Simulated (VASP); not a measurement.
All values below come from PBEsol GGA, VASP's PBE PAW potentials (set 64) (plane waves; VASP).

Input for VASP

**INCAR**
```
SYSTEM = Sn2Si6
PREC = Accurate
ENCUT = 400
EDIFF = 1E-6
NELM = 100
ALGO = Normal
LREAL = .FALSE.
LASPH = .TRUE.
ISMEAR = 1
SIGMA = 0.1
GGA = PS
LMAXMIX = 4
LWAVE = .FALSE.
LCHARG = .FALSE.
IBRION = 2
ISIF = 3
NSW = 60
EDIFFG = -0.02
```

File POSCAR:
```
Sn2Si6
1.0
 -0.1983634865   5.6408242059   5.7475266422
  5.6408242059  -0.1983634865   5.7475266422
  2.7212303597   2.7212303597   0.0000000000
Sn Si
2 6
direct
  0.9772555140   0.9772555140   0.0454889720
  0.1477444860   0.1477444860   0.2045110280
  0.9867677287   0.5218996274   0.9913326439
  0.1382322713   0.6031003726   0.2586673561
  0.5218996274   0.9867677287   0.9913326439
  0.6031003726   0.1382322713   0.2586673561
  0.4990521902   0.4990521902   0.0018956197
  0.6259478098   0.6259478098   0.2481043803
```

**KPOINTS**
```
Automatic mesh
0
Gamma
4 4 9
0 0 0
```

POTCAR, in this order: Sn_d Si (PBE.64 set). Program: vasp_std.

What VASP printed:

OSZICAR:
```
       N       E                     dE             d eps       ncg     rms          rms(c)
DAV:   1     0.350593362743E+03    0.35059E+03   -0.19473E+04  2914   0.156E+03
DAV:   2     0.353924328621E+01   -0.34705E+03   -0.33904E+03  2944   0.392E+02
DAV:   3    -0.405858589651E+02   -0.44125E+02   -0.43402E+02  3590   0.137E+02
DAV:   4    -0.423221459781E+02   -0.17363E+01   -0.17233E+01  3540   0.296E+01
DAV:   5    -0.423834246195E+02   -0.61279E-01   -0.61216E-01  4372   0.558E+00    0.884E+00
DAV:   6    -0.418277475508E+02    0.55568E+00   -0.46619E-01  3552   0.439E+00    0.519E+00
DAV:   7    -0.416098279971E+02    0.21792E+00   -0.63291E-01  3378   0.405E+00    0.495E-01
DAV:   8    -0.416089480763E+02    0.87992E-03   -0.61177E-02  3443   0.191E+00    0.348E-01
DAV:   9    -0.416094885179E+02   -0.54044E-03   -0.60879E-03  3937   0.373E-01    0.161E-01
DAV:  10    -0.416095952150E+02   -0.10670E-03   -0.39755E-04  4206   0.107E-01    0.699E-02
DAV:  11    -0.416096632300E+02   -0.68015E-04   -0.15850E-04  3499   0.811E-02    0.151E-02
DAV:  12    -0.416096610649E+02    0.21651E-05   -0.23739E-05  3535   0.366E-02    0.107E-02
DAV:  13    -0.416096622573E+02   -0.11924E-05   -0.39856E-06  3070   0.984E-03    0.284E-03
DAV:  14    -0.416096622707E+02   -0.13455E-07   -0.29797E-07  2290   0.436E-03
   1 F= -.41609662E+02 E0= -.41609601E+02  d E =-.416097E+02
       N       E                     dE             d eps       ncg     rms          rms(c)
DAV:   1    -0.416292366816E+02   -0.19574E-01   -0.18195E+00  4182   0.740E+00    0.529E-01
DAV:   2    -0.416234110921E+02    0.58256E-02   -0.33779E-02  4258   0.189E+00    0.273E-01
DAV:   3    -0.416207461439E+02    0.26649E-02   -0.92908E-03  4068   0.906E-01    0.685E-02
DAV:   4    -0.416207517731E+02   -0.56292E-05   -0.12878E-03  3449   0.294E-01    0.330E-02
DAV:   5    -0.416207345927E+02    0.17180E-04   -0.69953E-05  3583   0.681E-02    0.159E-02
DAV:   6    -0.416207324909E+02    0.21018E-05   -0.12662E-05  4017   0.230E-02    0.658E-03
DAV:   7    -0.416207321501E+02    0.34077E-06   -0.89454E-07  2045   0.813E-03
   2 F= -.41620732E+02 E0= -.41620800E+02  d E =-.110699E-01
       N       E                     dE             d eps       ncg     rms          rms(c)
DAV:   1    -0.417097294349E+02   -0.88997E-01   -0.16815E+01  4277   0.239E+01    0.158E+00
DAV:   2    -0.416564303629E+02    0.53299E-01   -0.29298E-01  3957   0.563E+00    0.815E-01
DAV:   3    -0.416328823131E+02    0.23548E-01   -0.93837E-02  4042   0.287E+00    0.200E-01
DAV:   4    -0.416332263462E+02   -0.34403E-03   -0.13360E-02  3415   0.990E-01    0.956E-02
DAV:   5    -0.416331178756E+02    0.10847E-03   -0.58041E-04  3978   0.187E-01    0.558E-02
DAV:   6    -0.416331026930E+02    0.15183E-04   -0.98315E-05  3983   0.617E-02    0.180E-02
DAV:   7    -0.416331024178E+02    0.27520E-06   -0.10648E-05  3390   0.236E-02    0.375E-03
DAV:   8    -0.416331023366E+02    0.81207E-07   -0.69938E-07  2067   0.657E-03
   3 F= -.41633102E+02 E0= -.41633129E+02  d E =-.234401E-01
       N       E                     dE             d eps       ncg     rms          rms(c)
DAV:   1    -0.416361250135E+02   -0.30226E-02   -0.64978E-01  3812   0.424E+00    0.325E-01
DAV:   2    -0.416349559653E+02    0.11690E-02   -0.19094E-02  4479   0.114E+00    0.172E-01
DAV:   3    -0.416339603150E+02    0.99565E-03   -0.27143E-03  4032   0.498E-01    0.513E-02
DAV:   4    -0.416339476984E+02    0.12617E-04   -0.46317E-04  3753   0.145E-01    0.204E-02
DAV:   5    -0.416339452003E+02    0.24981E-05   -0.26126E-05  3456   0.409E-02    0.101E-02
DAV:   6    -0.416339455362E+02   -0.33594E-06   -0.40742E-06  3273   0.145E-02
   4 F= -.41633946E+02 E0= -.41634325E+02  d E =-.242833E-01
       N       E                     dE             d eps       ncg     rms          rms(c)
DAV:   1    -0.416613117066E+02   -0.27367E-01   -0.14797E+00  4609   0.923E+00    0.882E-01
DAV:   2    -0.416414461977E+02    0.19866E-01   -0.54255E-02  3885   0.260E+00    0.428E-01
DAV:   3    -0.416357744838E+02    0.56717E-02   -0.18727E-02  4036   0.135E+00    0.100E-01
DAV:   4    -0.416355881590E+02    0.18632E-03   -0.20835E-03  3578   0.388E-01    0.377E-02
DAV:   5    -0.416355639528E+02    0.24206E-04   -0.17248E-04  3654   0.100E-01    0.208E-02
DAV:   6    -0.416355638844E+02    0.68458E-07   -0.26594E-05  4170   0.433E-02    0.127E-02
DAV:   7    -0.416355648842E+02   -0.99977E-06   -0.46688E-06  3338   0.192E-02
   5 F= -.41635565E+02 E0= -.41635464E+02  d E =-.161935E-02
       N       E                     dE             d eps       ncg     rms          rms(c)
DAV:   1    -0.416407789278E+02   -0.52150E-02   -0.23916E-01  4595   0.384E+00    0.350E-01
DAV:   2    -0.416376806313E+02    0.30983E-02   -0.83354E-03  3885   0.103E+00    0.171E-01
DAV:   3    -0.416367618940E+02    0.91874E-03   -0.29997E-03  3958   0.537E-01    0.385E-02
DAV:   4    -0.416367271908E+02    0.34703E-04   -0.33600E-04  3588   0.154E-01    0.150E-02
DAV:   5    -0.416367200423E+02    0.71485E-05   -0.23052E-05  3706   0.352E-02    0.826E-03
DAV:   6    -0.416367186713E+02    0.13711E-05   -0.34974E-06  3246   0.151E-02    0.417E-03
DAV:   7    -0.416367177471E+02    0.92415E-06   -0.68378E-07  2017   0.732E-03
   6 F= -.41636718E+02 E0= -.41636809E+02  d E =-.277221E-02
       N       E                     dE             d eps       ncg     rms          rms(c)
DAV:   1    -0.416393920607E+02   -0.26734E-02   -0.77890E-02  3656   0.243E+00    0.265E-01
DAV:   2    -0.416378243483E+02    0.15677E-02   -0.49535E-03  3821   0.825E-01    0.138E-01
DAV:   3    -0.416372152352E+02    0.60911E-03   -0.17431E-03  3919   0.436E-01    0.318E-02
DAV:   4    -0.416372047671E+02    0.10468E-04   -0.21100E-04  3366   0.124E-01    0.148E-02
DAV:   5    -0.416371993324E+02    0.54347E-05   -0.10952E-05  4407   0.263E-02    0.707E-03
DAV:   6    -0.416371987615E+02    0.57084E-06   -0.16149E-06  2149   0.976E-03
   7 F= -.41637199E+02 E0= -.41637306E+02  d E =-.481014E-03
       N       E                     dE             d eps       ncg     rms          rms(c)
DAV:   1    -0.416372470563E+02   -0.47724E-04   -0.13638E-03  3606   0.320E-01    0.352E-02
DAV:   2    -0.416372188556E+02    0.28201E-04   -0.87814E-05  3813   0.110E-01    0.182E-02
DAV:   3    -0.416372087528E+02    0.10103E-04   -0.30404E-05  3863   0.577E-02    0.418E-03
DAV:   4    -0.416372092687E+02   -0.51594E-06   -0.35624E-06  2683   0.164E-02
   8 F= -.41637209E+02 E0= -.41637314E+02  d E =-.491522E-03
```

File OUTCAR:
```
------------------------ aborting loop because EDIFF is reached ----------------------------------------
  FORCE on cell =-STRESS in cart. coord.  units (eV):
  Direction    XX          YY          ZZ          XY          YZ          ZX
  --------------------------------------------------------------------------------------
  Total       -0.0842683     -0.0842683      0.0459333     -0.0099917      0.0000000      0.0000000
  in kB       -0.7320526     -0.7320526      0.3990300     -0.0867992      0.0000000      0.0000000
  external PRESSURE =      -0.3550251 kB  Pullay stress =       0.0000000 kB
  volume of cell :      184.43
      direct lattice vectors                 reciprocal lattice vectors
    -0.126509133  5.660687854  5.758523494    -0.086397612  0.086397612  0.086827813
     5.660687854 -0.126509133  5.758523494     0.086397612 -0.086397612  0.086827813
     2.767089361  2.767089361  0.000000000     0.180695285  0.180695285 -0.173655626
 POSITION                                       TOTAL-FORCE (eV/Angst)
 -----------------------------------------------------------------------------------
      5.53418      5.53418     11.30204        -0.000000     -0.000000      0.016413
      1.38354      1.38354      1.65464        -0.000000     -0.000000     -0.016413
      5.55783      8.27762      8.69625         0.013914     -0.013914      0.000525
      4.12698      1.40719      4.26043        -0.013914      0.013914     -0.000525
      8.27762      5.55783      8.69625        -0.013914      0.013914      0.000525
      1.40719      4.12698      4.26043         0.013914     -0.013914     -0.000525
      2.76709      2.76709      5.74888        -0.000000     -0.000000     -0.004762
      4.15063      4.15063      7.20780        -0.000000     -0.000000      0.004762
 -----------------------------------------------------------------------------------
    total drift:                                0.000008      0.000008      0.000010
  FREE ENERGIE OF THE ION-ELECTRON SYSTEM (eV)
  ---------------------------------------------------
  free  energy   TOTEN  =       -41.6372092687 eV

  energy  without entropy=      -41.6375248062  energy(sigma->0) =      -41.63731445

 reached required accuracy - stopping structural energy minimisation
```
(Selected blocks of OUTCAR.)

### CONTCAR
```
Sn2Si6
   1.00000000000000
    -0.1265091331384335    5.6606878541784393    5.7585234936223708
     5.6606878541784393   -0.1265091331384335    5.7585234936223708
     2.7670893605200031    2.7670893605200031    0.0000000000000000
  Sn              Si
     2     6
Direct
     0.9813310903526110    0.9813310903526110    0.0373378192947779
     0.1436689096473889    0.1436689096473889    0.2126621807052221
     0.9900596690903570    0.5200930108674364    0.9898473200422139
     0.1349403309096431    0.6049069891325636    0.2601526799577862
     0.5200930108674364    0.9900596690903570    0.9898473200422139
     0.6049069891325636    0.1349403309096431    0.2601526799577862
     0.4991628375848854    0.4991628375848854    0.0016743249302239
     0.6258371624151147    0.6258371624151147    0.2483256750697761
```

File OUTCAR:
```
 val. band max:        6.3599705883   @ k =  -0.2500  -0.0000   0.3333

 cond. band min:       6.4131458954   @ k =  -0.2500  -0.2500   0.3333


 Fermi energy:         6.3937776083

 k-point     1 :       0.0000    0.0000    0.0000
  band No.  band energies     occupation
      1     -15.3874      2.00000
      2     -15.1978      2.00000
      3     -15.1566      2.00000
      4     -15.0843      2.00000
      5     -15.0575      2.00000
      6     -14.9436      2.00000
      7     -14.8915      2.00000
      8     -14.8833      2.00000
      9     -14.8318      2.00000
     10     -14.6885      2.00000
     11      -5.7815      2.00000
     12      -3.8685      2.00000
     13      -3.5483      2.00000
     14      -1.9205      2.00000
     15      -1.8929      2.00000
     16      -1.2221      2.00000
     17      -0.7740      2.00000
     18       2.8912      2.00000
     19       3.2280      2.00000
     20       4.3111      2.00000
     21       4.3241      2.00000
     22       4.4685      2.00000
     23       5.0102      2.00000
     24       5.9684      2.00000
     25       6.0338      2.00000
     26       6.4941     -0.05097
     27       6.6486     -0.00186
     28       6.6869     -0.00027
     29       6.7486     -0.00001
     30       7.2380     -0.00000
     31       7.8420     -0.00000

 k-point     2 :       0.2500   -0.0000    0.0000
  band No.  band energies     occupation
      1     -15.3874      2.00000
      2     -15.1978      2.00000
      3     -15.1566      2.00000
      4     -15.0848      2.00000
      5     -15.0575      2.00000
      6     -14.9430      2.00000
      7     -14.8915      2.00000
      8     -14.8833      2.00000
      9     -14.8318      2.00000
     10     -14.6885      2.00000
     11      -5.5992      2.00000
     12      -4.2943      2.00000
     13      -3.5880      2.00000
     14      -2.6790      2.00000
     15      -1.1016      2.00000
     16      -0.8094      2.00000
     17      -0.0190      2.00000
...
```

Unless said otherwise, spin-orbit coupling is left out, though it shifts the bands of the heavy elements here.

The structure was generated: Sn2Si6 was put into an ordered model structure (Cmcm), which need not be its known phase. This run relaxes it. Symmetry was kept, so distortions that lower it aren't found. The start is the result of an earlier pass.
